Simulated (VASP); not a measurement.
# FeNiO3 (R-3) in VASP: notebook

Runs on FeNiO3. Level: r2SCAN. Tasks: single point.

Program: VASP 6.6.1. These are calculated values, not measurements. Logs are shortened: lines on timing, memory, paths and dates and some standing lists are left out, and cuts for length are marked.

### 1 The crystal as given

It takes space group R-3 (No. 148, trigonal). The conventional cell has a = 4.890 Å, b = 4.890 Å, c = 13.400 Å, α = 90.00°, β = 90.00°, γ = 120.00°. O (site symmetry 1) has 2 Ni at 1.74 to 1.84 Å as nearest neighbours. Ni (site symmetry 3) is surrounded by 6 O at 1.74 to 1.84 Å. Fe (site symmetry 3) has 6 O at 2.13 to 2.27 Å as nearest neighbours.

The cell was built by a generator and needn't be a form met in nature.

### 2 Single point, r2SCAN

Contents of POSCAR:

```
FeNiO3
1.0
    2.2623583300     -4.3348552900      0.0000000000
    0.0000000000      2.7577846800     -4.0378046000
    3.0217889500      4.3348552900      0.0000000000
O Ni Fe
6 2 2
Direct
    0.5300000000      0.7850000000      0.6700000000
    0.2150000000      0.0750000000      0.6700000000
    0.9250000000      0.4700000000      0.6700000000
    0.4700000000      0.2150000000      0.3300000000
    0.7850000000      0.9250000000      0.3300000000
    0.0750000000      0.5300000000      0.3300000000
    0.1420000000      0.8580000000      0.4260000000
    0.8580000000      0.1420000000      0.5740000000
    0.3520000000      0.6480000000      0.0560000000
    0.6480000000      0.3520000000      0.9440000000
```

Contents of INCAR.step1:

```
SYSTEM = FeNiO3
PREC = Accurate
ENCUT = 520
ISMEAR = -1
SIGMA = 0.1
LREAL = .False.
LASPH = .True.
NELM = 100
NBANDS = 47
GGA = PE
ALGO = Normal
EDIFF = 1E-4
LWAVE = .True.
LCHARG = .False.
```

Contents of INCAR.step2:

```
SYSTEM = FeNiO3
PREC = Accurate
ENCUT = 520
EDIFF = 1E-6
ISMEAR = -1
SIGMA = 0.1
LREAL = .False.
LASPH = .True.
NELM = 100
ALGO = Normal
ISIF = 2
LWAVE = .False.
LCHARG = .False.
METAGGA = R2SCAN
LMIXTAU = .True.
NBANDS = 47
ISTART = 1
```

Contents of KPOINTS:

```
Automatic mesh
0
Gamma
  5 5 5
  0 0 0
```

Potentials or basis: VASP PAW PBE potentials, release 64 (O, Ni, Fe).

On the command line:

```
$ cat potpaw_PBE.64/O/POTCAR potpaw_PBE.64/Ni/POTCAR potpaw_PBE.64/Fe/POTCAR > POTCAR
$ cp INCAR.step1 INCAR
$ mpirun -np 1 vasp_std > vasp.out
$ cp INCAR.step2 INCAR
$ mpirun -np 1 vasp_std > vasp.out
```

OUTCAR:

```text
SYSTEM = FeNiO3
   PREC = Accurate
   ENCUT = 520
   EDIFF = 1E-6
   ISMEAR = -1
   LREAL = .False.
   LASPH = .True.
   NELM = 100
   ISIF = 2
   METAGGA = R2SCAN
   ISTART = 1

 ion  position               nearest neighbor table
   1  0.530  0.785  0.670-   8 1.74   7 1.84  10 2.13   9 2.27
   2  0.215  0.075  0.670-   8 1.74   7 1.84  10 2.13   9 2.27
   3  0.925  0.470  0.670-   8 1.74   7 1.84  10 2.13   9 2.27
   4  0.470  0.215  0.330-   7 1.74   8 1.84   9 2.13  10 2.27
   5  0.785  0.925  0.330-   7 1.74   8 1.84   9 2.13  10 2.27
   6  0.075  0.530  0.330-   7 1.74   8 1.84   9 2.13  10 2.27
   7  0.142  0.858  0.426-   5 1.74   6 1.74   4 1.74   2 1.84   1 1.84   3 1.84   9 2.81   8 2.90
                             8 2.90   8 2.90
   8  0.858  0.142  0.574-   2 1.74   3 1.74   1 1.74   5 1.84   4 1.84   6 1.84  10 2.81   7 2.90
                             7 2.90   7 2.90
   9  0.352  0.648  0.056-   6 2.13   4 2.13   5 2.13   1 2.27   3 2.27   2 2.27   7 2.81  10 2.87
                            10 2.87  10 2.87
  10  0.648  0.352  0.944-   3 2.13   1 2.13   2 2.13   4 2.27   6 2.27   5 2.27   8 2.81   9 2.87
                             9 2.87   9 2.87

  LATTYP: Found a trigonal (rhomboedric) cell.
 ALAT       =     5.2841485743
 COS(alpha) =     0.5718591950

  Lattice vectors:

 A1 = (   3.0217889500,   1.5770706100,   4.0378046000)
 A2 = (   5.2841472800,   0.0000000000,   0.0000000000)
 A3 = (   3.0217889500,   4.3348552900,   0.0000000000)

Analysis of symmetry for initial positions (statically):
=====================================================================
 Subroutine PRICEL returns:
 Original cell was already a primitive cell.

 Routine SETGRP: Setting up the symmetry group for a
 trigonal (rhombohedral) supercell.

 Subroutine GETGRP returns: Found  6 space group operations
 (whereof  6 operations were pure point group operations)
 out of a pool of 12 trial point group operations.

The static configuration has the point symmetry S_6 .

Analysis of symmetry for dynamics (positions and initial velocities):
=====================================================================
 Subroutine PRICEL returns:
 Original cell was already a primitive cell.

 Routine SETGRP: Setting up the symmetry group for a
 trigonal (rhombohedral) supercell.

 Subroutine GETGRP returns: Found  6 space group operations
 (whereof  6 operations were pure point group operations)
 out of a pool of 12 trial point group operations.

The dynamic configuration has the point symmetry S_6 .

 Subroutine INISYM returns: Found  6 space group operations
 (whereof  6 operations are pure point group operations),
 and found     1 'primitive' translations

----------------------------------------------------------------------------------------

                                     Primitive cell

  volume of cell :      92.4900

  direct lattice vectors                    reciprocal lattice vectors
     2.262358330 -4.334855290  0.000000000     0.189245293 -0.131921205 -0.090101012
     0.000000000  2.757784680 -4.037804600     0.000000000  0.000000000 -0.247659334
     3.021788950  4.334855290  0.000000000     0.189245293  0.098767003  0.067456986

  length of vectors
     4.889707108  4.889707796  5.284144098     0.247659398  0.247659334  0.223873059

  position of ions in fractional coordinates (direct lattice)
     0.530000000  0.785000000  0.670000000
     0.215000000  0.075000000  0.670000000
     0.925000000  0.470000000  0.670000000
     0.470000000  0.215000000  0.330000000
     0.785000000  0.925000000  0.330000000
     0.075000000  0.530000000  0.330000000
     0.142000000  0.858000000  0.426000000
     0.858000000  0.142000000  0.574000000
     0.352000000  0.648000000  0.056000000
     0.648000000  0.352000000  0.944000000

  ion indices of the primitive-cell ions
   primitive index   ion index
                 1           1
                 2           2
                 3           3
                 4           4
                 5           5
                 6           6
                 7           7
                 8           8
                 9           9
                10          10

----------------------------------------------------------------------------------------

 KPOINTS: Automatic mesh

Automatic generation of k-mesh.
 Grid dimensions read from file:
 generate k-points for:    5    5    5

 Generating k-lattice:

  Cartesian coordinates                     Fractional coordinates (reciprocal lattice)
     0.037849059 -0.026384241 -0.018020202     0.200000000 -0.000000000  0.000000000
     0.000000000  0.000000000 -0.049531867     0.000000000  0.200000000  0.000000000
     0.037849059  0.019753401  0.013491397     0.000000000  0.000000000  0.200000000

  Length of vectors
     0.049531880  0.049531867  0.044774612

  Shift w.r.t. Gamma in fractional coordinates (k-lattice)
     0.000000000  0.000000000  0.000000000

 Subroutine IBZKPT returns following result:
 ===========================================

 Found     23 irreducible k-points:

 Following reciprocal coordinates:
            Coordinates               Weight
  0.000000  0.000000  0.000000      1.000000
  0.200000  0.000000 -0.000000      6.000000
  0.400000 -0.000000  0.000000      6.000000
  0.200000  0.200000 -0.000000      6.000000
  0.400000  0.200000  0.000000      6.000000
  0.400000  0.400000 -0.400000      6.000000
[... 15 lines left out ...]
  0.000000  0.000000  0.400000      2.000000
  0.200000 -0.000000  0.400000      6.000000
   k-points           NKPTS =     23   k-points in BZ     NKDIM =     23   number of bands    NBANDS=     47
   number of dos      NEDOS =    301   number of ions     NIONS =     10
   total plane-waves  NPLWV =  51840
   dimension x,y,z NGX =    36 NGY =   36 NGZ =   40
   dimension x,y,z NGXF=    72 NGYF=   72 NGZF=   80
   ions per type =               6   2   2
   NGX,Y,Z   is equivalent  to a cutoff of  12.24, 12.24, 12.58 a.u.
   NGXF,Y,Z  is equivalent  to a cutoff of  24.48, 24.48, 25.17 a.u.
 SYSTEM =  FeNiO3
   PREC   = accura    normal or accurate (medium, high low for compatibility)
   ISTART =      1    job   : 0-new  1-cont  2-samecut
   ICHARG =      0    charge: 1-file 2-atom 10-const
   ISPIN  =      1    spin polarized calculation?
   LNONCOLLINEAR =      F non collinear calculations
   LSORBIT =      F    spin-orbit coupling
   LASPH  =      T    aspherical Exc in radial PAW
   ENCUT  =  520.0 eV  38.22 Ry    6.18 a.u.   9.09  9.09  9.83*2*pi/ulx,y,z
   NELM   =    100;   NELMIN=  2; NELMDL=  0     # of ELM steps
   EDIFF  = 0.1E-05   stopping-criterion for ELM
   LREAL  =      F    real-space projection
   EDIFFG = 0.1E-04   stopping-criterion for IOM
   NSW    =      0    number of steps for IOM
   IBRION =     -1    ionic relax: 0-MD 1-quasi-New 2-CG
   NFREE  =      0    steps in history (QN), initial steepest desc. (CG)
   ISIF   =      2    stress and relaxation
   ISYM   =      2    0-nonsym 1-usesym 2-fastsym
   POTIM  = 0.5000    time-step for ionic-motion
   TEBEG  =    0.0;   TEEND  =   0.0 temperature during run
   PSTRESS=    0.0 pullay stress
   NELECT =      72.0000    total number of electrons
   NUPDOWN=      -1.0000    fix difference up-down
   EMIN   =  10.00;   EMAX   =-10.00  energy-range for DOS
   EFERMI =   0.00;   METHOD = LEGACY
   ISMEAR =    -1;   SIGMA  =   0.10  broadening in eV -4-tet -1-fermi 0-gaus
   EFERMI_NEDOS =   21; number of points for ismear=-14 and -15
   IALGO  =     38    algorithm
   IMIX   =      4    mixing-type and parameters
     AMIX     =   0.40;   BMIX     =  1.00
     AMIX_MAG =   1.60;   BMIX_MAG =  1.00
  volume/ion in A,a.u.               =       9.25        62.42
  Fermi-wavevector in a.u.,A,eV,Ry     =   1.505985  2.845900 30.857900  2.267992
  Thomas-Fermi vector in A             =   2.616762
   LORBIT       =      0    0 simple, 1 ext, 2 COOP (PROOUT), +10 PAW based schemes
   METAGGA = R2SCAN    functional components
   LHFCALC =     F    Hartree Fock is set to
   AEXX    =    0.0000 exact exchange contribution
   IVDW    =     0    specifies the selected vdW correction
   LEPSILON=     F    determine dielectric tensor
   LRPA    =     F    only Hartree local field effects (RPA)
 non-spin polarized calculation
  energy-cutoff  :      520.00
  volume of cell :       92.49
 maximum number of plane-waves:      2508
   NGX = 19   NGY = 19   NGZ = 19

 number of electron      72.0000007 magnetization

 Free energy of the ion-electron system (eV)
  ---------------------------------------------------
  ext. energy  EPLUGINS =         0.00000000
  ---------------------------------------------------
  free energy    TOTEN  =       -91.07741819 eV

  energy without entropy =      -90.84278668  energy(sigma->0) =      -90.96010244

 E-fermi :   5.3381     XC(G=0): -12.8274

 val. band max:        5.3237490605   @ k =   0.4000   0.4000   0.0000
 cond. band min:       5.3696815453   @ k =   0.2000   0.2000  -0.4000
 fundamental gap:      0.0459324848
 Fermi energy:         5.3381206877

 k-point     1 :       0.0000    0.0000    0.0000
  band No.  band energies     occupation
      1     -17.0996      2.00000
      2     -14.8826      2.00000
      3     -14.8826      2.00000
      4     -14.3115      2.00000
      5     -14.3115      2.00000
      6     -13.8891      2.00000
[... 39 lines left out ...]
     46      14.9373      0.00000
     47      15.1510      0.00000

 k-point     2 :       0.2000    0.0000   -0.0000
  band No.  band energies     occupation
      1     -16.9281      2.00000
      2     -15.1366      2.00000
      3     -14.9569      2.00000
      4     -14.3006      2.00000
      5     -14.2227      2.00000
      6     -13.8975      2.00000
[... 1042 lines left out ...]
 k-point    23 :       0.2000   -0.0000    0.4000
  band No.  band energies     occupation
      1     -16.7899      2.00000
      2     -15.1573      2.00000
      3     -14.9727      2.00000
      4     -14.2933      2.00000
      5     -14.2111      2.00000
      6     -14.1306      2.00000
[... 39 lines left out ...]
     46      13.9895      0.00000
     47      14.7326      0.00000

------------------------ aborting loop because EDIFF is reached ----------------------------------------

  FORCE on cell =-STRESS in cart. coord.  units (eV):
  Direction    XX          YY          ZZ          XY          YZ          ZX
  --------------------------------------------------------------------------------------
  -------------------------------------------------------------------------------------
  Total        0.5919448      8.1696728      9.6831124     -5.4352539     -1.9373746     -3.7122315
  in kB       10.2540861    141.5208509    167.7377211    -94.1533123    -33.5605735    -64.3058998
  external PRESSURE =     106.5042194 kB  Pullay stress =       0.0000000 kB

 VOLUME and BASIS-vectors are now :
 -----------------------------------------------------------------------------
  energy-cutoff  :      520.00
  volume of cell :       92.49
      direct lattice vectors                 reciprocal lattice vectors
     2.262358330 -4.334855290  0.000000000     0.189245293 -0.131921205 -0.090101012
     0.000000000  2.757784680 -4.037804600     0.000000000  0.000000000 -0.247659334
     3.021788950  4.334855290  0.000000000     0.189245293  0.098767003  0.067456986

 POSITION                                       TOTAL-FORCE (eV/Angst)
 -----------------------------------------------------------------------------------
      3.22365      2.77174     -3.16968         4.860915      2.793211      5.198992
      2.51101      2.17919     -0.30284         7.586133      0.637183      0.710350
      4.11728      0.19077     -1.89777         5.071173      5.712344      0.335086
      2.06050     -0.01396     -0.86813        -4.860915     -2.793211     -5.198992
      2.77314      0.57859     -3.73497        -7.586133     -0.637183     -0.710350
      1.16687      2.56701     -2.14004        -5.071173     -5.712344     -0.335086
      1.60854      3.59728     -3.46444         3.533161      1.843952      1.259407
      3.67561     -0.83949     -0.57337        -3.533161     -1.843952     -1.259407
      0.96557      0.50393     -2.61650        -0.034429     -0.017968     -0.012272
      4.31858      2.25386     -1.42131         0.034429      0.017968      0.012272
 -----------------------------------------------------------------------------------
    total drift:                                0.000000      0.000000      0.000000

  FREE ENERGIE OF THE ION-ELECTRON SYSTEM (eV)
  ---------------------------------------------------
  free  energy   TOTEN  =       -91.0774181928 eV

  energy  without entropy=      -90.8427866841  energy(sigma->0) =      -90.96010244
```

Wall time 3.1 min (1 thread of Intel Xeon 6975P-C (Granite Rapids), shared host); peak memory 0.28 GiB.

What came out:

```yaml
Free_energy: -91.0774 eV
Pressure: 10.7 GPa
Largest_force: 7.646 eV/Å
Band_gap_on_the_k_mesh: none (metal or under the smearing width)
```

Forces on the atoms (eV/Å):
```
O    4.861  2.793  5.199
O    7.586  0.637  0.710
O    5.071  5.712  0.335
O   -4.861 -2.793 -5.199
O   -7.586 -0.637 -0.710
O   -5.071 -5.712 -0.335
Ni   3.533  1.844  1.259
Ni  -3.533 -1.844 -1.259
Fe  -0.034 -0.018 -0.012
Fe   0.034  0.018  0.012
```

Levels at points of the mesh, in eV from the Fermi level:
| k point | band 34 | band 35 | band 36 | band 37 | band 38 | band 39 |
| --- | --- | --- | --- | --- | --- | --- |
| (0.00, 0.00, 0.00) | -0.59 | -0.59 | -0.15 | 0.34 | 0.34 | 0.98 |

Caveat: the PAW data sets were made with another functional, which shifts forces and pressure a little; the run has no spin polarisation; semilocal functionals often make such compounds metallic where correlation or magnetic order opens a gap, which also shifts bond lengths. Spin polarisation is off, so any magnetic state and its effect on volume and gap are missing.

### 3 Single point, r2SCAN

POSCAR is that of step 2.

Contents of INCAR.step1:

```
PREC = Accurate
ENCUT = 520
ISMEAR = -1
SIGMA = 0.1
LREAL = F
LASPH = T
NELM = 100
NBANDS = 47
GGA = PE
ALGO = Normal
EDIFF = 1E-4
LWAVE = T
LCHARG = F
```

Contents of INCAR.step2:

```
PREC = Accurate
ENCUT = 520
EDIFF = 1E-6
ISMEAR = -1
SIGMA = 0.1
LREAL = F
LASPH = T
NELM = 100
ALGO = Normal
ISIF = 2
LWAVE = F
LCHARG = F
METAGGA = R2SCAN
LMIXTAU = T
NBANDS = 47
ISTART = 1
```

Contents of KPOINTS:

```
Automatic mesh
0
Gamma
  5 5 5
```

Potentials or basis: VASP PAW PBE potentials, release 64 (O, Ni, Fe).

On the command line:

```
$ cat potpaw_PBE.64/O/POTCAR potpaw_PBE.64/Ni/POTCAR potpaw_PBE.64/Fe/POTCAR > POTCAR
$ cp INCAR.step1 INCAR
$ mpirun -np 1 vasp_std > vasp.out
$ cp INCAR.step2 INCAR
$ mpirun -np 1 vasp_std > vasp.out
```

Wall time 3.2 min (1 thread of Intel Xeon 6975P-C (Granite Rapids), shared host); peak memory 0.28 GiB.

The run converged. Its results:

```yaml
Free_energy: -91.0774 eV
Pressure: 10.7 GPa
Largest_force: 7.646 eV/Å
Band_gap_on_the_k_mesh: none (metal or under the smearing width)
```

Forces on the atoms (eV/Å):
```
O    4.861  2.793  5.199
O    7.586  0.637  0.710
O    5.071  5.712  0.335
O   -4.861 -2.793 -5.199
O   -7.586 -0.637 -0.710
O   -5.071 -5.712 -0.335
Ni   3.533  1.844  1.259
Ni  -3.533 -1.844 -1.259
Fe  -0.034 -0.018 -0.012
Fe   0.034  0.018  0.012
```

Stress tensor (GPa, compression positive):
```
 1.03 -9.42 -6.43
-9.42 14.15 -3.36
-6.43 -3.36 16.77
```

Levels at points of the mesh, in eV from the Fermi level:
| k point | band 34 | band 35 | band 36 | band 37 | band 38 | band 39 |
| --- | --- | --- | --- | --- | --- | --- |
| (0.00, 0.00, 0.00) | -0.59 | -0.59 | -0.15 | 0.34 | 0.34 | 0.98 |

Caveat: the PAW data sets were made with another functional, which shifts forces and pressure a little; the run has no spin polarisation; semilocal functionals often make such compounds metallic where correlation or magnetic order opens a gap, which also shifts bond lengths.

### 4 Single point, r2SCAN

POSCAR is that of step 3.

Contents of INCAR.step1:

```
SYSTEM = FeNiO3
PREC = Accurate ; ENCUT = 520
ISMEAR = -1 ; SIGMA = 0.1
LREAL = .FALSE. ; LASPH = .TRUE.
NELM = 100 ; NBANDS = 47
GGA = PE ; ALGO = Normal
EDIFF = 1E-4 ; LWAVE = .TRUE.
LCHARG = .FALSE.
```

Contents of INCAR.step2:

```
SYSTEM = FeNiO3
PREC = Accurate ; ENCUT = 520
EDIFF = 1E-7 ; ISMEAR = -1
SIGMA = 0.1 ; LREAL = .FALSE.
LASPH = .TRUE. ; NELM = 100
ALGO = Normal ; ISIF = 2
LWAVE = .FALSE. ; LCHARG = .FALSE.
METAGGA = R2SCAN ; LMIXTAU = .TRUE.
NBANDS = 47 ; ISTART = 1
```

Contents of KPOINTS:

```
regular mesh
0
G
  5 5 5
  0 0 0
```

On the command line:

```
$ cat potpaw_PBE.64/O/POTCAR potpaw_PBE.64/Ni/POTCAR potpaw_PBE.64/Fe/POTCAR > POTCAR
$ cp INCAR.step1 INCAR
$ mpirun -np 1 vasp_std > vasp.out
$ cp INCAR.step2 INCAR
$ mpirun -np 1 vasp_std > vasp.out
```

Wall time 3.7 min (1 thread of Intel Xeon 6975P-C (Granite Rapids), shared host); peak memory 0.28 GiB.

Results (log left out):

| Property | Result |
| --- | --- |
| Free energy | -91.0774 eV |
| Pressure | 10.6 GPa |
| Largest force | 7.644 eV/Å |
| Band gap on the k mesh | none (metal or under the smearing width) |

Forces on the atoms (eV/Å):
```
O    4.860  2.793  5.198
O    7.585  0.637  0.710
O    5.070  5.711  0.335
O   -4.860 -2.793 -5.198
O   -7.585 -0.637 -0.710
O   -5.070 -5.711 -0.335
Ni   3.534  1.844  1.260
Ni  -3.534 -1.844 -1.260
Fe  -0.035 -0.018 -0.012
Fe   0.035  0.018  0.012
```

Stress tensor (GPa, compression positive):
```
 1.01 -9.42 -6.43
-9.42 14.14 -3.36
-6.43 -3.36 16.76
```

Levels at points of the mesh, in eV from the Fermi level:
```
           k point  band 34  band 35  band 36  band 37  band 38  band 39
(0.00, 0.00, 0.00)    -0.59    -0.59    -0.15     0.34     0.34     0.98
```

Caveat: the PAW data sets were made with another functional, which shifts forces and pressure a little; the run has no spin polarisation; semilocal functionals often make such compounds metallic where correlation or magnetic order opens a gap, which also shifts bond lengths.
